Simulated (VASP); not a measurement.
A convergence study with VASP on Ni₃Fe (space group no. 221 when undisturbed): a few settings are varied, all else stays as given below, so the limit is that of these other settings. One atom is moved off its site, so that forces are finite.

```yaml
crystal:
  lattice:
    - [3.53935, 0.00000, 0.00000]
    - [0.00000, 3.53935, 0.00000]
    - [0.00000, 0.00000, 3.53935]
  atoms:
    - { symbol: Fe, position: [0.00000, 0.00000, 0.01413], spin: 3.0 }
    - { symbol: Ni, position: [0.00000, 0.50000, 0.50000], spin: 0.5 }
    - { symbol: Ni, position: [0.50000, 0.00000, 0.50000], spin: 0.5 }
    - { symbol: Ni, position: [0.50000, 0.50000, 0.00000], spin: 0.5 }
```

The numbers are results of PBE GGA, VASP's PBE PAW potentials (set 64) (plane waves; VASP), not measurements. The last row used: 300 eV cut-off, 14×14×14 Γ-centred mesh, tetrahedra with Blöchl corrections, potentials Fe Ni.

| setting | E (eV/atom) | pressure (GPa) | largest force (eV/Å) | moment (μB) | irreducible k-points |
|---|---|---|---|---|---|
| 4×4×4 mesh | -6.2583 | 0.01 | 0.308 | 4.531 | 18 |
| 5×5×5 mesh | -6.2647 | -0.14 | 0.357 | 4.483 | 18 |
| 6×6×6 mesh | -6.2607 | 0.12 | 0.357 | 4.636 | 40 |
| 7×7×7 mesh | -6.2595 | 0.09 | 0.368 | 4.594 | 40 |
| 9×9×9 mesh | -6.2559 | 0.21 | 0.364 | 4.646 | 75 |
| 11×11×11 mesh | -6.2562 | 0.23 | 0.366 | 4.678 | 126 |
| 14×14×14 mesh | -6.2570 | 0.30 | 0.368 | 4.740 | 288 |

On the coarse meshes, energy, pressure and moment scatter rather than approach their limits steadily. The moment still rises from 4.678 to 4.740 μB between the last two meshes, so it isn't converged to the digits shown.

Left out are rungs that failed or repeat a setting and relaxations that didn't move; long series are thinned to 24 rows.

The structure is a typed Ni3Fe crystal (space group no. 221). The cell was not relaxed at this level, it is distorted from the ideal structure. The spin order is the one that the start imposed; others were not tried in this run.
